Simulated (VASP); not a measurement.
A convergence study with VASP on KTaO3 (cubic perovskite): a few settings are varied, all else stays as given below, so the limit is that of these other settings. The cell's lengths are 1 % over those of the tabulated start and one atom is moved, so it is off equilibrium.

```yaml
crystal:
  lattice:
    - [4.02990, 0.00000, 0.00000]
    - [0.00000, 4.02990, 0.00000]
    - [0.00000, 0.00000, 4.02990]
  atoms:
    - { symbol: K, position: [0.00000, 0.00000, 0.00000] }
    - { symbol: Ta, position: [0.50000, 0.50000, 0.50000] }
    - { symbol: O, position: [0.50000, 0.00000, 0.50000] }
    - { symbol: O, position: [0.00000, 0.50000, 0.50000] }
    - { symbol: O, position: [0.51504, 0.50000, 0.00000] }
```

Calculation: LDA (Ceperley-Alder, Perdew-Zunger), VASP's LDA PAW potentials (set 64) (plane waves; VASP 6.6.1). The last row used: LREAL = Auto, 700 eV cut-off, 4×4×4 Γ-centred mesh, Gaussian smearing of 0.050 eV, potentials K_sv Ta_pv O.

Unless said otherwise, spin-orbit coupling is left out, though it shifts the bands of the heavy elements here. Gaps are read on the run's mesh, which can miss a band edge.

| setting | E (eV/atom) | pressure (GPa) | largest force (eV/Å) | gap on the mesh (eV) | plane waves |
|---|---|---|---|---|---|
| ENCUT = 400, LREAL = .FALSE., PREC = Normal | -8.9979 | -14.44 | 0.314 | 1.944 | 1213 |
| ENCUT = 500, LREAL = .FALSE., PREC = Normal | -8.9836 | -10.25 | 0.312 | 1.934 | 1674 |
| ENCUT = 600, LREAL = .FALSE., PREC = Normal | -8.9852 | -10.37 | 0.312 | 1.936 | 2272 |
| ENCUT = 700, LREAL = .FALSE., PREC = Normal | -8.9873 | -10.40 | 0.312 | 1.937 | 2800 |
| ENCUT = 400, LREAL = .FALSE., PREC = Accurate | … | … | 0.314 | 1.944 | 1213 |
| ENCUT = 500, LREAL = .FALSE., PREC = Accurate | -8.9836 | -10.25 | 0.312 | 1.934 | 1674 |
| ENCUT = 600, LREAL = .FALSE., PREC = Accurate | -8.9851 | -10.37 | 0.312 | 1.936 | 2272 |
| ENCUT = 400, LREAL = Auto, PREC = Normal | -8.9976 | -14.33 | 0.313 | 1.944 | 1213 |
| ENCUT = 500, LREAL = Auto, PREC = Normal | -8.9833 | -9.93 | 0.316 | 1.934 | 1674 |
| ENCUT = 600, LREAL = Auto, PREC = Normal | -8.9854 | -10.34 | 0.311 | 1.936 | 2272 |
| ENCUT = 700, LREAL = Auto, PREC = Normal | -8.9869 | -10.33 | 0.307 | 1.937 | 2800 |
| ENCUT = 400, LREAL = Auto, PREC = Accurate | -8.9969 | -14.48 | 0.314 | 1.944 | 1213 |
| ENCUT = 500, LREAL = Auto, PREC = Accurate | -8.9841 | -10.24 | 0.312 | 1.934 | 1674 |
| ENCUT = 600, LREAL = Auto, PREC = Accurate | -8.9854 | -10.36 | 0.312 | 1.936 | 2272 |
| ENCUT = 700, LREAL = Auto, PREC = Accurate | … | … | 0.312 | 1.937 | 2800 |

Problem. Fill in the missing entries.

Solution. 
- ENCUT = 700, LREAL = Auto, PREC = Accurate, E (eV/atom): -8.9875
- ENCUT = 700, LREAL = Auto, PREC = Accurate, pressure (GPa): -10.45
- ENCUT = 400, LREAL = .FALSE., PREC = Accurate, E (eV/atom): -8.9967
- ENCUT = 400, LREAL = .FALSE., PREC = Accurate, pressure (GPa): -14.52

Left out are rungs that failed or repeat a setting and relaxations that didn't move; long series are thinned to 24 rows.

The compound is KTaO3 in the cubic perovskite structure. The cell was not relaxed at this level, it is distorted from the ideal structure.
